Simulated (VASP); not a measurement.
Output of a VASP run:

### OUTCAR
```
 ion  position               nearest neighbor table
   1  0.000  0.000  0.000-   2 2.66   2 2.66   2 2.66   2 2.66   2 2.66   2 2.66
   2  0.500  0.500  0.500-   1 2.66   1 2.66   1 2.66   1 2.66   1 2.66   1 2.66
  LATTYP: Found a face centered cubic cell.
 ALAT       =     5.3136000000
 Subroutine PRICEL returns:
 Original cell was already a primitive cell.
 Subroutine GETGRP returns: Found 48 space group operations
The static configuration has the point symmetry O_h .
The dynamic configuration has the point symmetry O_h .
 Subroutine INISYM returns: Found 48 space group operations
 Subroutine IBZKPT returns following result:
 Found     56 irreducible k-points:

 Following reciprocal coordinates:
            Coordinates               Weight
  0.000000  0.000000  0.000000      1.000000
  0.090909  0.000000  0.000000      8.000000
  0.181818  0.000000  0.000000      8.000000
  0.272727  0.000000  0.000000      8.000000
  0.363636  0.000000  0.000000      8.000000
  0.454545  0.000000  0.000000      8.000000
  0.090909  0.090909  0.000000      6.000000
  0.181818  0.090909  0.000000     24.000000
  0.272727  0.090909  0.000000     24.000000
  0.363636  0.090909  0.000000     24.000000
  0.454545  0.090909  0.000000     24.000000
 -0.454545  0.090909  0.000000     24.000000
 -0.363636  0.090909  0.000000     24.000000
 -0.272727  0.090909  0.000000     24.000000
 -0.181818  0.090909  0.000000     24.000000
 -0.090909  0.090909  0.000000     12.000000
  0.181818  0.181818  0.000000      6.000000
  0.272727  0.181818  0.000000     24.000000
  0.363636  0.181818  0.000000     24.000000
  0.454545  0.181818  0.000000     24.000000
 -0.454545  0.181818  0.000000     24.000000
 -0.363636  0.181818  0.000000     24.000000
 -0.272727  0.181818  0.000000     24.000000
 -0.181818  0.181818  0.000000     12.000000
  0.272727  0.272727  0.000000      6.000000
  0.363636  0.272727  0.000000     24.000000
  0.454545  0.272727  0.000000     24.000000
 -0.454545  0.272727  0.000000     24.000000
 -0.363636  0.272727  0.000000     24.000000
 -0.272727  0.272727  0.000000     12.000000
  0.363636  0.363636  0.000000      6.000000
  0.454545  0.363636  0.000000     24.000000
 -0.454545  0.363636  0.000000     24.000000
 -0.363636  0.363636  0.000000     12.000000
  0.454545  0.454545  0.000000      6.000000
 -0.454545  0.454545  0.000000     12.000000
  0.272727  0.181818  0.090909     24.000000
  0.363636  0.181818  0.090909     48.000000
  0.454545  0.181818  0.090909     48.000000
 -0.454545  0.181818  0.090909     48.000000
   k-points           NKPTS =     56   k-points in BZ     NKDIM =     56   number of bands    NBANDS=     12
   number of dos      NEDOS =    301   number of ions     NIONS =      2
   total plane-waves  NPLWV =  21952
   dimension x,y,z NGX =    28 NGY =   28 NGZ =   28
   dimension x,y,z NGXF=    56 NGYF=   56 NGZF=   56
   ions per type =               1   1
   PREC   = accura    normal or accurate (medium, high low for compatibility)
   ISTART =      0    job   : 0-new  1-cont  2-samecut
   ICHARG =      2    charge: 1-file 2-atom 10-const
   ISPIN  =      1    spin polarized calculation?
   LNONCOLLINEAR =      F non collinear calculations
   LSORBIT =      F    spin-orbit coupling
   INIWAV =      1    electr: 0-lowe 1-rand  2-diag
   ENCUT  =  520.0 eV  38.22 Ry    6.18 a.u.   6.99  6.99  6.99*2*pi/ulx,y,z
   NELM   =    100;   NELMIN=  2; NELMDL= -5     # of ELM steps
   EDIFF  = 0.1E-05   stopping-criterion for ELM
   LREAL  =      F    real-space projection
   NLSPLINE    = F    spline interpolate recip. space projectors
   LMAXMIX     =    4 max onsite mixed and CHGCAR
   VOSKOWN=      0    Vosko Wilk Nusair interpolation
   EDIFFG = -.1E-01   stopping-criterion for IOM
   NSW    =     60    number of steps for IOM
   NBLOCK =      1;   KBLOCK =     60    inner block; outer block
   IBRION =      2    ionic relax: 0-MD 1-quasi-New 2-CG
...
```

OSZICAR:
```
...
DAV:   8    -0.215211910321E+02   -0.42980E-02   -0.71192E-03  2104   0.857E-01    0.200E-01
DAV:   9    -0.215211243846E+02    0.66648E-04   -0.33048E-04  1600   0.238E-01    0.255E-02
DAV:  10    -0.215248591568E+02   -0.37348E-02   -0.32141E-02  2064   0.443E-02    0.134E-02
DAV:  11    -0.215249431089E+02   -0.83952E-04   -0.85179E-04   828   0.155E-02    0.971E-03
DAV:  12    -0.215249426600E+02    0.44886E-06   -0.69853E-06  1472   0.154E-02
   3 F= -.21524943E+02 E0= -.21524729E+02  d E =-.293020E+01
       N       E                     dE             d eps       ncg     rms          rms(c)
DAV:   1    -0.216241914538E+02   -0.99248E-01   -0.23820E+00  1352   0.183E+01    0.349E+00
DAV:   2    -0.215637046745E+02    0.60487E-01   -0.13567E-01  1360   0.469E+00    0.102E+00
DAV:   3    -0.215525814817E+02    0.11123E-01   -0.80997E-02  1960   0.261E+00    0.491E-01
DAV:   4    -0.215537355597E+02   -0.11541E-02   -0.13904E-03  1616   0.495E-01    0.274E-01
DAV:   5    -0.215548360198E+02   -0.11005E-02   -0.96256E-04  2128   0.198E-01    0.102E-01
DAV:   6    -0.215551214354E+02   -0.28542E-03   -0.43126E-04  2156   0.148E-01    0.169E-02
DAV:   7    -0.215551210855E+02    0.34992E-06   -0.59091E-06  1512   0.291E-02
   4 F= -.21555121E+02 E0= -.21554899E+02  d E =-.296038E+01
       N       E                     dE             d eps       ncg     rms          rms(c)
DAV:   1    -0.215981565306E+02   -0.43035E-01   -0.12773E+00  1352   0.135E+01    0.262E+00
DAV:   2    -0.215662054118E+02    0.31951E-01   -0.73447E-02  1360   0.347E+00    0.774E-01
DAV:   3    -0.215601578226E+02    0.60476E-02   -0.42699E-02  1956   0.191E+00    0.358E-01
DAV:   4    -0.215607878307E+02   -0.63001E-03   -0.75173E-04  1612   0.365E-01    0.198E-01
DAV:   5    -0.215613840419E+02   -0.59621E-03   -0.54533E-04  2132   0.147E-01    0.729E-02
DAV:   6    -0.215615342467E+02   -0.15020E-03   -0.21722E-04  2160   0.106E-01    0.127E-02
DAV:   7    -0.215615342188E+02    0.27914E-07   -0.29866E-06  1456   0.211E-02
   5 F= -.21561534E+02 E0= -.21561305E+02  d E =-.296680E+01
       N       E                     dE             d eps       ncg     rms          rms(c)
DAV:   1    -0.215617736556E+02   -0.23941E-03   -0.87718E-03  1356   0.113E+00    0.216E-01
DAV:   2    -0.215615633488E+02    0.21031E-03   -0.52774E-04  1376   0.292E-01    0.642E-02
DAV:   3    -0.215615216023E+02    0.41747E-04   -0.28292E-04  1956   0.157E-01    0.293E-02
DAV:   4    -0.215615247811E+02   -0.31788E-05   -0.47575E-06  1560   0.292E-02    0.163E-02
DAV:   5    -0.215615274057E+02   -0.26246E-05   -0.38100E-06  1784   0.122E-02    0.631E-03
DAV:   6    -0.215615274173E+02   -0.11652E-07   -0.13240E-06  1020   0.897E-03
   6 F= -.21561527E+02 E0= -.21561299E+02  d E =0.680149E-05
       N       E                     dE             d eps       ncg     rms          rms(c)
DAV:   1    -0.215616345702E+02   -0.10716E-03   -0.31721E-03  1356   0.677E-01    0.131E-01
DAV:   2    -0.215615545157E+02    0.80055E-04   -0.18933E-04  1384   0.176E-01    0.393E-02
DAV:   3    -0.215615385057E+02    0.16010E-04   -0.10499E-04  1952   0.955E-02    0.175E-02
DAV:   4    -0.215615406416E+02   -0.21358E-05   -0.19140E-06  1404   0.186E-02    0.959E-03
DAV:   5    -0.215615428749E+02   -0.22334E-05   -0.12456E-06  1052   0.750E-03    0.358E-03
DAV:   6    -0.215615437342E+02   -0.85930E-06   -0.40747E-07   736   0.601E-03
   7 F= -.21561544E+02 E0= -.21561315E+02  d E =-.951540E-05
```

**OUTCAR**
```
------------------------ aborting loop because EDIFF is reached ----------------------------------------
  FORCE on cell =-STRESS in cart. coord.  units (eV):
  Direction    XX          YY          ZZ          XY          YZ          ZX
  --------------------------------------------------------------------------------------
  Total        0.0006249      0.0006249      0.0006249     -0.0000000      0.0000000      0.0000000
  in kB        0.0423947      0.0423947      0.0423947     -0.0000000      0.0000000      0.0000000
  external PRESSURE =       0.0423947 kB  Pullay stress =       0.0000000 kB
  volume of cell :       23.62
      direct lattice vectors                 reciprocal lattice vectors
     0.000000000  2.277135514  2.277135514    -0.219574108  0.219574108  0.219574108
     2.277135514 -0.000000000  2.277135514     0.219574108 -0.219574108  0.219574108
     2.277135514  2.277135514 -0.000000000     0.219574108  0.219574108 -0.219574108
  FREE ENERGIE OF THE ION-ELECTRON SYSTEM (eV)
  ---------------------------------------------------
  free  energy   TOTEN  =       -21.5615437342 eV

  energy  without entropy=      -21.5608573662  energy(sigma->0) =      -21.56131494

 reached required accuracy - stopping structural energy minimisation
```
(Selected blocks of OUTCAR.)

File POSCAR:
```
ZrN
1
    0.0000000000     2.6568000000     2.6568000000
    2.6568000000     0.0000000000     2.6568000000
    2.6568000000     2.6568000000     0.0000000000
Zr N
1 1
Direct
  0.0000000000   0.0000000000   0.0000000000
  0.5000000000   0.5000000000   0.5000000000
```

**Question.** Reconstruct the remaining input files.

**Answer.** This is not unique; one that fits is the input of the run itself, PBEsol GGA, plane waves, VASP's PBE PAW potentials (set 64).

**INCAR**
```
SYSTEM  =  ZrN
PREC  =  Accurate; ENCUT  =  520; LREAL  =  .FALSE.
LASPH  =  .TRUE.
EDIFF  =  1E-6; NELM  =  100; ALGO  =  Normal
LMAXMIX  =  4
ISMEAR  =  1; SIGMA  =  0.1
GGA  =  PS
IBRION  =  2; NSW  =  60; ISIF  =  3
EDIFFG  =  -0.01
LWAVE  =  .FALSE.; LCHARG  =  .FALSE.
```

KPOINTS:
```
Automatic mesh
0
Gamma
  11 11 11
0 0 0
```

POTCAR, in this order: Zr_sv N (PBE.64 set). Program: vasp_std.

Energy and stress use the plane-wave basis of the starting cell.

The structure was generated: ZrN was put into the rock salt type (Fm-3m), which need not be its known phase. This run relaxes it. Symmetry was kept, so distortions that lower it aren't found. The electron count is odd and the run is not spin-polarised, which forces a metal. VASP warned that the highest band is occupied, so more bands are needed.
